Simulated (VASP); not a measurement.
Calculation: PBE GGA, VASP's PBE PAW potentials (set 64) (plane waves; VASP).

A VASP calculation is set up with these files.

File KPOINTS:
```
K-points
0
G
 5 5 1
0 0 0
```

### POSCAR
```
Al16Si
1.0
  5.7074358814   0.0000000000   0.0000000000
  0.0000000000   5.7074358814   0.0000000000
  0.0000000000   0.0000000000  20.0044478447
Al Si
16 1
direct
  0.2500000000   0.2500000000   0.3486920000
  0.7500000000   0.2500000000   0.3486920000
  0.2500000000   0.7500000000   0.3486920000
  0.7500000000   0.7500000000   0.3486920000
  0.0000000000   0.0000000000   0.4495640000
  0.5000000000   0.0000000000   0.4495640000
  0.0000000000   0.5000000000   0.4495640000
  0.5000000000   0.5000000000   0.4495640000
  0.2500000000   0.2500000000   0.5504360000
  0.7500000000   0.2500000000   0.5504360000
  0.2500000000   0.7500000000   0.5504360000
  0.7500000000   0.7500000000   0.5504360000
  0.0000000000   0.0000000000   0.6513080000
  0.5000000000   0.0000000000   0.6513080000
  0.0000000000   0.5000000000   0.6513080000
  0.5000000000   0.5000000000   0.6513080000
  0.0000000000   0.0000000000   0.7668740000
```

### INCAR
```
SYSTEM = Al16Si
PREC = Normal
ENCUT = 400
EDIFF = 1E-5
NELM = 100
ALGO = Normal
LREAL = .FALSE.
LASPH = .TRUE.
ISMEAR = 1
SIGMA = 0.1
GGA = PE
LWAVE = .TRUE.
LCHARG = .FALSE.
NELMIN = 4
LDIPOL = .TRUE.
IDIPOL = 3
DIPOL = 0.5 0.5 0.5
IBRION = 2
ISIF = 2
NSW = 50
EDIFFG = -0.03
```

POTCAR, in this order: Al Si (PBE.64 set). Program: vasp_std.

The run wrote:

OUTCAR:
```
 ion  position               nearest neighbor table
   1  0.250  0.250  0.349-   2 2.85   3 2.85   3 2.85   2 2.85   7 2.85   8 2.85   5 2.85   6 2.85
  LATTYP: Found a simple tetragonal cell.
 ALAT       =     5.7074358814
 C/A-ratio  =     3.5049798649
 Subroutine PRICEL returns:
 Original cell was already a primitive cell.
 Subroutine GETGRP returns: Found  8 space group operations
The static configuration has the point symmetry C_4v.
The dynamic configuration has the point symmetry C_4v.
 Subroutine INISYM returns: Found  8 space group operations
 Subroutine IBZKPT returns following result:
 Found      6 irreducible k-points:

 Following reciprocal coordinates:
            Coordinates               Weight
  0.000000  0.000000  0.000000      1.000000
  0.200000  0.000000  0.000000      4.000000
  0.400000  0.000000  0.000000      4.000000
  0.200000  0.200000  0.000000      4.000000
  0.400000  0.200000  0.000000      8.000000
  0.400000  0.400000  0.000000      4.000000
   k-points           NKPTS =      6   k-points in BZ     NKDIM =      6   number of bands    NBANDS=     35
   number of dos      NEDOS =    301   number of ions     NIONS =     17
   total plane-waves  NPLWV =  76832
...
```

**OSZICAR**
```
...
DAV:   6    -0.599210648498E+02   -0.48688E-04   -0.15616E-03   661   0.173E-01    0.239E-01
DAV:   7    -0.599211722143E+02   -0.10736E-03   -0.33872E-04   544   0.739E-02    0.101E-01
DAV:   8    -0.599212435754E+02   -0.71361E-04   -0.31728E-04   557   0.606E-02    0.706E-02
DAV:   9    -0.599212481783E+02   -0.46029E-05   -0.30308E-05   472   0.232E-02
   6 F= -.59921248E+02 E0= -.59919131E+02  d E =-.335300E+00
       N       E                     dE             d eps       ncg     rms          rms(c)
DAV:   1    -0.599243262997E+02   -0.30827E-02   -0.53675E-01   420   0.302E+00    0.222E-01
DAV:   2    -0.599300744353E+02   -0.57481E-02   -0.42374E-02   565   0.916E-01    0.207E-01
DAV:   3    -0.599266223675E+02    0.34521E-02   -0.25522E-02   510   0.759E-01    0.992E-02
DAV:   4    -0.599259016615E+02    0.72071E-03   -0.36284E-03   517   0.310E-01    0.639E-02
DAV:   5    -0.599259910054E+02   -0.89344E-04   -0.10164E-03   608   0.131E-01    0.749E-02
DAV:   6    -0.599259999540E+02   -0.89486E-05   -0.43424E-05   472   0.312E-02
   7 F= -.59926000E+02 E0= -.59923802E+02  d E =-.340052E+00
       N       E                     dE             d eps       ncg     rms          rms(c)
DAV:   1    -0.599654222360E+02   -0.39431E-01   -0.48372E-01   431   0.290E+00    0.218E-01
DAV:   2    -0.599658492533E+02   -0.42702E-03   -0.28325E-02   568   0.771E-01    0.112E-01
DAV:   3    -0.599669479246E+02   -0.10987E-02   -0.87735E-03   564   0.449E-01    0.129E-01
DAV:   4    -0.599654236870E+02    0.15242E-02   -0.47238E-03   537   0.335E-01    0.633E-02
DAV:   5    -0.599654544813E+02   -0.30794E-04   -0.98876E-04   557   0.125E-01    0.544E-02
DAV:   6    -0.599654613995E+02   -0.69182E-05   -0.74808E-05   616   0.375E-02
   8 F= -.59965461E+02 E0= -.59963585E+02  d E =-.394614E-01
       N       E                     dE             d eps       ncg     rms          rms(c)
DAV:   1    -0.599895530993E+02   -0.24099E-01   -0.10847E+00   431   0.433E+00    0.326E-01
DAV:   2    -0.599913287794E+02   -0.17757E-02   -0.63070E-02   584   0.115E+00    0.172E-01
DAV:   3    -0.599937652533E+02   -0.24365E-02   -0.21947E-02   556   0.690E-01    0.189E-01
DAV:   4    -0.599903255850E+02    0.34397E-02   -0.11253E-02   548   0.505E-01    0.966E-02
DAV:   5    -0.599904055717E+02   -0.79987E-04   -0.22071E-03   552   0.188E-01    0.817E-02
DAV:   6    -0.599904184841E+02   -0.12912E-04   -0.16314E-04   637   0.549E-02    0.630E-02
DAV:   7    -0.599904230035E+02   -0.45194E-05   -0.18461E-05   344   0.210E-02
   9 F= -.59990423E+02 E0= -.59987818E+02  d E =-.644230E-01
       N       E                     dE             d eps       ncg     rms          rms(c)
DAV:   1    -0.600012043493E+02   -0.10786E-01   -0.32405E-01   423   0.243E+00    0.260E-01
DAV:   2    -0.600054838006E+02   -0.42795E-02   -0.34010E-02   492   0.842E-01    0.181E-01
DAV:   3    -0.600027845265E+02    0.26993E-02   -0.28530E-02   531   0.771E-01    0.123E-01
DAV:   4    -0.600013651197E+02    0.14194E-02   -0.49530E-03   524   0.352E-01    0.745E-02
DAV:   5    -0.600014526621E+02   -0.87542E-04   -0.14731E-03   557   0.144E-01    0.575E-02
DAV:   6    -0.600014520640E+02    0.59816E-06   -0.79378E-05   605   0.428E-02
  10 F= -.60001452E+02 E0= -.59998628E+02  d E =-.110291E-01
       N       E                     dE             d eps       ncg     rms          rms(c)
DAV:   1    -0.600014797838E+02   -0.27122E-04   -0.78956E-04   443   0.118E-01    0.135E-02
DAV:   2    -0.600014904549E+02   -0.10671E-04   -0.97997E-05   469   0.449E-02    0.105E-02
DAV:   3    -0.600014832607E+02    0.71942E-05   -0.73851E-05   388   0.400E-02    0.713E-03
DAV:   4    -0.600014790639E+02    0.41968E-05   -0.12887E-05   341   0.185E-02
  11 F= -.60001479E+02 E0= -.59998670E+02  d E =-.110561E-01
       N       E                     dE             d eps       ncg     rms          rms(c)
DAV:   1    -0.600076140866E+02   -0.61308E-02   -0.11731E-01   420   0.137E+00    0.103E-01
DAV:   2    -0.600079309200E+02   -0.31683E-03   -0.63035E-03   616   0.322E-01    0.493E-02
DAV:   3    -0.600081619244E+02   -0.23100E-03   -0.17414E-03   543   0.191E-01    0.546E-02
DAV:   4    -0.600078646553E+02    0.29727E-03   -0.99918E-04   521   0.150E-01    0.280E-02
DAV:   5    -0.600078688014E+02   -0.41461E-05   -0.17238E-04   576   0.577E-02    0.285E-02
DAV:   6    -0.600078706761E+02   -0.18747E-05   -0.14201E-05   288   0.197E-02
  12 F= -.60007871E+02 E0= -.60005108E+02  d E =-.639161E-02
       N       E                     dE             d eps       ncg     rms          rms(c)
DAV:   1    -0.600128420462E+02   -0.49732E-02   -0.78605E-01   420   0.353E+00    0.266E-01
DAV:   2    -0.600149771713E+02   -0.21351E-02   -0.42097E-02   632   0.837E-01    0.131E-01
DAV:   3    -0.600163602191E+02   -0.13830E-02   -0.10696E-02   546   0.482E-01    0.138E-01
DAV:   4    -0.600145358938E+02    0.18243E-02   -0.61645E-03   538   0.379E-01    0.734E-02
DAV:   5    -0.600145375495E+02   -0.16557E-05   -0.10937E-03   584   0.147E-01    0.690E-02
DAV:   6    -0.600145532776E+02   -0.15728E-04   -0.14107E-04   608   0.514E-02    0.498E-02
DAV:   7    -0.600145557768E+02   -0.24992E-05   -0.21917E-05   376   0.229E-02
  13 F= -.60014556E+02 E0= -.60011968E+02  d E =-.130767E-01
       N       E                     dE             d eps       ncg     rms          rms(c)
DAV:   1    -0.600169197182E+02   -0.23664E-02   -0.12056E-01   443   0.138E+00    0.103E-01
DAV:   2    -0.600171567090E+02   -0.23699E-03   -0.73542E-03   565   0.387E-01    0.561E-02
DAV:   3    -0.600173184939E+02   -0.16178E-03   -0.33353E-03   538   0.268E-01    0.583E-02
DAV:   4    -0.600169167560E+02    0.40174E-03   -0.11804E-03   551   0.170E-01    0.247E-02
DAV:   5    -0.600169384021E+02   -0.21646E-04   -0.31172E-04   536   0.682E-02    0.270E-02
DAV:   6    -0.600169396802E+02   -0.12781E-05   -0.14187E-05   301   0.199E-02
  14 F= -.60016940E+02 E0= -.60014470E+02  d E =-.238390E-02
       N       E                     dE             d eps       ncg     rms          rms(c)
DAV:   1    -0.600169470261E+02   -0.86240E-05   -0.54233E-05   448   0.278E-02    0.852E-03
DAV:   2    -0.600169484147E+02   -0.13886E-05   -0.82594E-06   311   0.151E-02    0.547E-03
DAV:   3    -0.600169490768E+02   -0.66204E-06   -0.13512E-05   362   0.185E-02    0.404E-03
DAV:   4    -0.600169491574E+02   -0.80661E-07   -0.40790E-06   254   0.108E-02
  15 F= -.60016949E+02 E0= -.60014482E+02  d E =-.239338E-02
       N       E                     dE             d eps       ncg     rms          rms(c)
DAV:   1    -0.600170710767E+02   -0.12200E-03   -0.49408E-02   429   0.912E-01    0.920E-02
DAV:   2    -0.600174234133E+02   -0.35234E-03   -0.41771E-03   503   0.295E-01    0.584E-02
DAV:   3    -0.600172967352E+02    0.12668E-03   -0.29701E-03   537   0.256E-01    0.465E-02
DAV:   4    -0.600170784339E+02    0.21830E-03   -0.67808E-04   529   0.131E-01    0.275E-02
DAV:   5    -0.600170902443E+02   -0.11810E-04   -0.21016E-04   533   0.539E-02    0.190E-02
DAV:   6    -0.600170905453E+02   -0.30103E-06   -0.86916E-06   249   0.166E-02
  16 F= -.60017091E+02 E0= -.60014714E+02  d E =-.141388E-03
       N       E                     dE             d eps       ncg     rms          rms(c)
DAV:   1    -0.600174501838E+02   -0.35994E-03   -0.10294E-02   420   0.417E-01    0.414E-02
DAV:   2    -0.600175280797E+02   -0.77896E-04   -0.88023E-04   503   0.135E-01    0.268E-02
DAV:   3    -0.600175022733E+02    0.25806E-04   -0.60504E-04   542   0.116E-01    0.213E-02
DAV:   4    -0.600174562296E+02    0.46044E-04   -0.13478E-04   460   0.591E-02    0.119E-02
DAV:   5    -0.600174582618E+02   -0.20322E-05   -0.47561E-05   495   0.259E-02
  17 F= -.60017458E+02 E0= -.60015039E+02  d E =-.509104E-03
```

OUTCAR:
```
------------------------ aborting loop because EDIFF is reached ----------------------------------------
  FORCE on cell =-STRESS in cart. coord.  units (eV):
  Direction    XX          YY          ZZ          XY          YZ          ZX
  --------------------------------------------------------------------------------------
  Total      -10.2218152    -10.2218152      0.1146735      0.0000000      0.0000000     -0.0000000
  in kB      -25.1321682    -25.1321682      0.2819454      0.0000000      0.0000000     -0.0000000
  external PRESSURE =     -16.6607970 kB  Pullay stress =       0.0000000 kB
  volume of cell :      651.64
      direct lattice vectors                 reciprocal lattice vectors
     5.707435881  0.000000000  0.000000000     0.175210028  0.000000000  0.000000000
     0.000000000  5.707435881  0.000000000     0.000000000  0.175210028  0.000000000
     0.000000000  0.000000000 20.004447845     0.000000000  0.000000000  0.049988883
 POSITION                                       TOTAL-FORCE (eV/Angst)
 -----------------------------------------------------------------------------------
      1.40734      1.40734      6.86173        -0.002031     -0.002031     -0.008061
      4.30010      1.40734      6.86173         0.002031     -0.002031     -0.008061
      1.40734      4.30010      6.86173        -0.002031      0.002031     -0.008061
      4.30010      4.30010      6.86173         0.002031      0.002031     -0.008061
      0.00000      0.00000      8.95837         0.000000      0.000000      0.004246
      2.85372      0.00000      8.96023         0.000000      0.000000      0.001288
      0.00000      2.85372      8.96023         0.000000      0.000000      0.001288
      2.85372      2.85372      8.87441         0.000000      0.000000     -0.002188
      1.46492      1.46492     11.03776        -0.004154     -0.004154      0.001733
      4.24251      1.46492     11.03776         0.004154     -0.004154      0.001733
      1.46492      4.24251     11.03776        -0.004154      0.004154      0.001733
      4.24251      4.24251     11.03776         0.004154      0.004154      0.001733
      0.00000      0.00000     12.69186         0.000000      0.000000      0.004924
      2.85372      0.00000     13.55370         0.000000      0.000000      0.013065
      0.00000      2.85372     13.55370         0.000000      0.000000      0.013065
      2.85372      2.85372     13.18447         0.000000      0.000000     -0.001299
      0.00000      0.00000     15.04154         0.000000      0.000000     -0.009075
 -----------------------------------------------------------------------------------
    total drift:                               -0.000000     -0.000000     -0.000227
  FREE ENERGIE OF THE ION-ELECTRON SYSTEM (eV)
  ---------------------------------------------------
  free  energy   TOTEN  =       -60.0174582618 eV

  energy  without entropy=      -60.0102015048  energy(sigma->0) =      -60.01503934

 reached required accuracy - stopping structural energy minimisation
```
(Selected blocks of OUTCAR.)

**CONTCAR**
```
Al16Si
   1.00000000000000
     5.7074358814000004    0.0000000000000000    0.0000000000000000
     0.0000000000000000    5.7074358814000004    0.0000000000000000
     0.0000000000000000    0.0000000000000000   20.0044478446999996
  Al              Si
    16     1
Direct
     0.2465796094065915    0.2465796094065915    0.3430100293127928
     0.7534203905934085    0.2465796094065915    0.3430100293127928
     0.2465796094065915    0.7534203905934086    0.3430100293127928
     0.7534203905934086    0.7534203905934086    0.3430100293127928
     0.0000000000000000    0.0000000000000000    0.4478187430745990
     0.5000000000000000    0.0000000000000000    0.4479120212290247
     0.0000000000000000    0.5000000000000000    0.4479120212290247
     0.5000000000000000    0.5000000000000000    0.4436216861981707
     0.2566692927984681    0.2566692927984681    0.5517653659022201
     0.7433307072015317    0.2566692927984681    0.5517653659022201
     0.2566692927984681    0.7433307072015317    0.5517653659022201
     0.7433307072015317    0.7433307072015317    0.5517653659022201
     0.0000000000000000    0.0000000000000000    0.6344521275409780
     0.5000000000000000    0.0000000000000000    0.6775345608769135
     0.0000000000000000    0.5000000000000000    0.6775345608769135
     0.5000000000000000    0.5000000000000000    0.6590769737468940
     0.0000000000000000    0.0000000000000000    0.7519097243674322
```

**OUTCAR**
```
 val. band max:        0.9254010807   @ k =   0.4000   0.0000   0.0000

 cond. band min:       0.9576037565   @ k =   0.2000   0.2000   0.0000


 Fermi energy:         0.9326177734

 k-point     1 :       0.0000    0.0000    0.0000
  band No.  band energies     occupation
      1      -9.4825      2.00000
      2      -8.2167      2.00000
      3      -6.8060      2.00000
      4      -5.3215      2.00000
      5      -5.0711      2.00000
      6      -5.0193      2.00000
      7      -5.0193      2.00000
      8      -4.8680      2.00000
      9      -3.8863      2.00000
     10      -3.6634      2.00000
     11      -3.6634      2.00000
     12      -3.4261      2.00000
     13      -3.0476      2.00000
     14      -1.9325      2.00000
     15      -1.8663      2.00000
     16      -1.8663      2.00000
     17      -1.7420      2.00000
     18      -1.2618      2.00000
     19      -1.2618      2.00000
     20      -0.8457      2.00000
     21      -0.0737      2.00000
     22      -0.0737      2.00000
     23       0.0488      2.00000
     24       0.1554      2.00000
     25       0.1670      2.00000
     26       0.2099      2.00000
     27       0.2099      2.00000
     28       0.7055      2.00605
     29       1.3564     -0.00000
     30       1.4340     -0.00000
     31       1.4340     -0.00000
     32       1.5255     -0.00000
     33       2.1839     -0.00000
     34       2.2271     -0.00000
     35       2.2271     -0.00000

 k-point     2 :       0.2000    0.0000    0.0000
  band No.  band energies     occupation
      1      -9.3021      2.00000
      2      -8.0473      2.00000
      3      -6.7608      2.00000
      4      -6.5312      2.00000
      5      -5.4436      2.00000
      6      -4.9497      2.00000
      7      -4.8445      2.00000
      8      -4.7954      2.00000
      9      -3.5653      2.00000
     10      -3.4901      2.00000
     11      -3.4667      2.00000
     12      -3.0549      2.00000
     13      -2.7609      2.00000
...
```

The cell is a thin slab with vacuum, built from Al (fcc): (100) face, Si adsorbed on top of an Al atom. Symmetry holds the Si above that atom during the relaxation, so this needn't be its most stable site.
